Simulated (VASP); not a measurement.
Method: PBE GGA with D3 dispersion (Becke-Johnson damping), VASP's PBE PAW potentials (set 64) (plane waves; VASP).

VASP input:

### KPOINTS
```
k-points along high-symmetry lines
15
Line-mode
Reciprocal
  0.000000   0.000000   0.000000 ! GAMMA
  0.500000   0.000000   0.500000 ! X

  0.500000   0.000000   0.500000 ! X
  0.625000   0.250000   0.625000 ! U

  0.375000   0.375000   0.750000 ! K
  0.000000   0.000000   0.000000 ! GAMMA

  0.000000   0.000000   0.000000 ! GAMMA
  0.500000   0.500000   0.500000 ! L

  0.500000   0.500000   0.500000 ! L
  0.500000   0.250000   0.750000 ! W

  0.500000   0.250000   0.750000 ! W
  0.500000   0.000000   0.500000 ! X
```

**POSCAR**
```
Al
1
    0.0000000000     1.9888891706     1.9888891706
    1.9888891706     0.0000000000     1.9888891706
    1.9888891706     1.9888891706     0.0000000000
Al
1
Direct
  0.0000000000   0.0000000000   0.0000000000
```

**INCAR**
```
ALGO = Normal
EDIFF = 1E-7
ENCUT = 520
GGA = PE
ICHARG = 11
ISMEAR = 0
IVDW = 12
LASPH = T
LCHARG = F
LORBIT = 11
LREAL = F
LWAVE = F
NELM = 100
PREC = Accurate
SIGMA = 0.05
SYSTEM = Al
```

POTCAR, in this order: Al (PBE.64 set). Program: vasp_std. Read from the step before: CHGCAR.

Output

### OSZICAR
```
       N       E                     dE             d eps       ncg     rms          rms(c)
DAV:   1    -0.124874437536E+01   -0.12487E+01   -0.73572E+02   915   0.300E+02
DAV:   2    -0.336438126985E+01   -0.21156E+01   -0.20029E+01  1140   0.304E+01
DAV:   3    -0.338440314421E+01   -0.20022E-01   -0.19946E-01  1285   0.355E+00
DAV:   4    -0.338445614674E+01   -0.53003E-04   -0.53001E-04  1250   0.174E-01
DAV:   5    -0.338445647817E+01   -0.33143E-06   -0.33187E-06  1320   0.107E-02
DAV:   6    -0.338445648355E+01   -0.53802E-08   -0.45097E-08  1245   0.102E-03
   1 F= -.37378139E+01 E0= -.37369018E+01  d E =-.182405E-02
```

OUTCAR:
```
 val. band max:        7.6014372161   @ k =   0.5000   0.1429   0.6429

 cond. band min:       7.6423693395   @ k =   0.3214   0.3214   0.6429



 k-point     1 :       0.0000    0.0000    0.0000
  band No.  band energies     occupation
      1      -2.9621      2.00000
      2      21.3907      0.00000
      3      21.3907      0.00000
      4      21.3907      0.00000
      5      23.2492      0.00000

 k-point     2 :       0.0357    0.0000    0.0357
  band No.  band energies     occupation
      1      -2.9144      2.00000
      2      20.8959      0.00000
      3      20.8959      0.00000
      4      21.0209      0.00000
      5      23.1308      0.00000

 k-point     3 :       0.0714    0.0000    0.0714
  band No.  band energies     occupation
      1      -2.7713      2.00000
      2      20.0311      0.00000
      3      20.0311      0.00000
      4      20.2118      0.00000
      5      22.8026      0.00000

 k-point     4 :       0.1071    0.0000    0.1071
  band No.  band energies     occupation
      1      -2.5332      2.00000
      2      19.1539      0.00000
      3      19.1539      0.00000
      4      19.2916      0.00000
      5      22.3265      0.00000

 k-point     5 :       0.1429    0.0000    0.1429
  band No.  band energies     occupation
      1      -2.2006      2.00000
      2      18.3290      0.00000
      3      18.3290      0.00000
      4      18.3844      0.00000
      5      21.7595      0.00000

 k-point     6 :       0.1786    0.0000    0.1786
  band No.  band energies     occupation
      1      -1.7741      2.00000
      2      17.5339      0.00000
      3      17.5735      0.00000
      4      17.5735      0.00000
      5      20.6457      0.00000

 k-point     7 :       0.2143    0.0000    0.2143
  band No.  band energies     occupation
      1      -1.2547      2.00000
      2      16.7584      0.00000
      3      16.8937      0.00000
      4      16.8937      0.00000
...
```

The density is held fixed in this step, so its total energy and stress have no physical meaning. Al is a metal: the printed band edges come from filling levels at the k-points of the path alone, and the small distance between them is no band gap. The Fermi level has to come from the run on a uniform mesh.

The compound is Al in the fcc structure. It was relaxed first, which changed the volume by -5 %.
